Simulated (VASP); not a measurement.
These are PBEsol GGA, VASP's PBE PAW potentials (set 64) (plane waves; VASP 6.6.1) values and carry that method's errors.

VASP ran on this input.

File POSCAR:
```
C
1
    2.5151640495     0.0000000000     0.0000000000
    0.0000000000     2.5151640495     0.0000000000
    0.0000000000     0.0000000000     3.5562493960
C
4
Direct
  0.0000000000   0.0000000000   0.0000000000
  0.5000000000   0.0000000000   0.2500000000
  0.5000000000   0.5000000000   0.5000000000
  0.0000000000   0.5000000000   0.7500000000
```

INCAR:
```
SYSTEM = C
PREC = Accurate; ENCUT = 620; LREAL = .FALSE.
LASPH = .TRUE.
EDIFF = 1E-6; NELM = 100; ALGO = Normal
ISMEAR = 0; SIGMA = 0.05
GGA = PS
IBRION = 2; NSW = 30; ISIF = 3
EDIFFG = -0.01
LWAVE = .FALSE.; LCHARG = .FALSE.
LATTICE_CONSTRAINTS = .FALSE. .FALSE. .TRUE.
```

KPOINTS:
```
kpoints
0
gamma
9 9 6
```

POTCAR, in this order: C (PBE.64 set). Program: vasp_std.

Output

### OUTCAR
```
 ion  position               nearest neighbor table
   1  0.000  0.000  0.000-   2 1.54   4 1.54   4 1.54   2 1.54
   2  0.500  0.000  0.250-   1 1.54   3 1.54   3 1.54   1 1.54
   3  0.500  0.500  0.500-   2 1.54   4 1.54   2 1.54   4 1.54
   4  0.000  0.500  0.750-   1 1.54   3 1.54   1 1.54   3 1.54
  LATTYP: Found a simple tetragonal cell.
 ALAT       =     2.5151640495
 C/A-ratio  =     1.4139234364
 Subroutine PRICEL returns following result:
  LATTYP: Found a body centered tetragonal cell.
 ALAT       =     2.5151640495
 C/A-ratio  =     1.4139234364
 Subroutine GETGRP returns: Found 16 space group operations
The static configuration has the point symmetry D_2d.
 The point group associated with its full space group is D_4h.
The dynamic configuration has the point symmetry D_2d.
 Subroutine INISYM returns: Found 16 space group operations
 Subroutine IBZKPT returns following result:
 Found     60 irreducible k-points:

 Following reciprocal coordinates:
            Coordinates               Weight
  0.000000  0.000000  0.000000      1.000000
  0.111111  0.000000  0.000000      4.000000
  0.222222  0.000000  0.000000      4.000000
...
```

File OSZICAR:
```
       N       E                     dE             d eps       ncg     rms          rms(c)
DAV:   1     0.366287651156E+02    0.36629E+02   -0.97784E+03  1440   0.151E+03
DAV:   2    -0.373252027878E+02   -0.73954E+02   -0.67977E+02  2104   0.233E+02
DAV:   3    -0.398449577732E+02   -0.25198E+01   -0.25017E+01  1860   0.401E+01
DAV:   4    -0.398675642510E+02   -0.22606E-01   -0.22576E-01  1808   0.414E+00
DAV:   5    -0.398679132741E+02   -0.34902E-03   -0.34888E-03  1796   0.483E-01    0.795E+00
DAV:   6    -0.388612756452E+02    0.10066E+01   -0.66249E-01  1584   0.646E+00    0.469E+00
DAV:   7    -0.385105380126E+02    0.35074E+00   -0.75812E-01  1608   0.707E+00    0.968E-01
DAV:   8    -0.385112740987E+02   -0.73609E-03   -0.13621E-02  1776   0.996E-01    0.360E-02
DAV:   9    -0.385113111002E+02   -0.37001E-04   -0.11069E-04  1752   0.102E-01    0.231E-02
DAV:  10    -0.385113277447E+02   -0.16644E-04   -0.11737E-05  1732   0.364E-02    0.302E-03
DAV:  11    -0.385113274174E+02    0.32727E-06   -0.42393E-07  1208   0.559E-03
   1 F= -.38511327E+02 E0= -.38511327E+02  d E =-.385113E+02
       N       E                     dE             d eps       ncg     rms          rms(c)
DAV:   1    -0.385113479884E+02   -0.20244E-04   -0.21613E-03  1628   0.480E-01    0.270E-02
DAV:   2    -0.385113423541E+02    0.56342E-05   -0.39364E-05  1804   0.579E-02    0.160E-02
DAV:   3    -0.385113389236E+02    0.34306E-05   -0.77504E-06  1660   0.227E-02    0.241E-03
DAV:   4    -0.385113389602E+02   -0.36615E-07   -0.10046E-07  1000   0.306E-03
   2 F= -.38511339E+02 E0= -.38511339E+02  d E =-.115427E-04
       N       E                     dE             d eps       ncg     rms          rms(c)
DAV:   1    -0.385113596066E+02   -0.20683E-04   -0.42476E-04  1604   0.213E-01    0.119E-02
DAV:   2    -0.385113583770E+02    0.12296E-05   -0.77003E-06  1800   0.256E-02    0.704E-03
DAV:   3    -0.385113575009E+02    0.87610E-06   -0.14181E-06  1076   0.999E-03
   3 F= -.38511358E+02 E0= -.38511358E+02  d E =-.300835E-04
```

### OUTCAR
```
------------------------ aborting loop because EDIFF is reached ----------------------------------------
  FORCE on cell =-STRESS in cart. coord.  units (eV):
  Direction    XX          YY          ZZ          XY          YZ          ZX
  --------------------------------------------------------------------------------------
  Total       -0.1072090     -0.1072090     -0.0006753      0.0000000     -0.0000000      0.0000000
  in kB       -7.6399262     -7.6399262     -0.0481250      0.0000000     -0.0000000      0.0000000
  external PRESSURE =      -5.1093258 kB  Pullay stress =       0.0000000 kB
  volume of cell :       22.48
      direct lattice vectors                 reciprocal lattice vectors
     2.515164050  0.000000000  0.000000000     0.397588380  0.000000000  0.000000000
     0.000000000  2.515164050  0.000000000     0.000000000  0.397588380  0.000000000
     0.000000000  0.000000000  3.554022559     0.000000000  0.000000000  0.281371315
 POSITION                                       TOTAL-FORCE (eV/Angst)
 -----------------------------------------------------------------------------------
      0.00000      0.00000      0.00000        -0.000000     -0.000000     -0.000000
      1.25758      0.00000      0.88851        -0.000000      0.000000      0.000000
      1.25758      1.25758      1.77701         0.000000     -0.000000     -0.000000
      0.00000      1.25758      2.66552        -0.000000      0.000000      0.000000
 -----------------------------------------------------------------------------------
    total drift:                                0.000000      0.000000      0.000000
  FREE ENERGIE OF THE ION-ELECTRON SYSTEM (eV)
  ---------------------------------------------------
  free  energy   TOTEN  =       -38.5113575009 eV

  energy  without entropy=      -38.5113575009  energy(sigma->0) =      -38.51135750

 reached required accuracy - stopping structural energy minimisation
```
(Selected blocks of OUTCAR.)

**CONTCAR**
```
C
   1.00000000000000
     2.5151640495000001    0.0000000000000000    0.0000000000000000
     0.0000000000000000    2.5151640495000001    0.0000000000000000
     0.0000000000000000    0.0000000000000000    3.5540225585231728
  C
     4
Direct
     0.0000000000000000    0.0000000000000000    0.0000000000000000
     0.5000000000000000    0.0000000000000000    0.2500000000000000
     0.5000000000000000    0.5000000000000000    0.5000000000000000
     0.0000000000000000    0.5000000000000000    0.7500000000000000
```

The compound is C in the diamond structure. This cell is a film held at an in-plane strain of +0 % and +0 %. Symmetry was kept, so distortions that lower it aren't found.
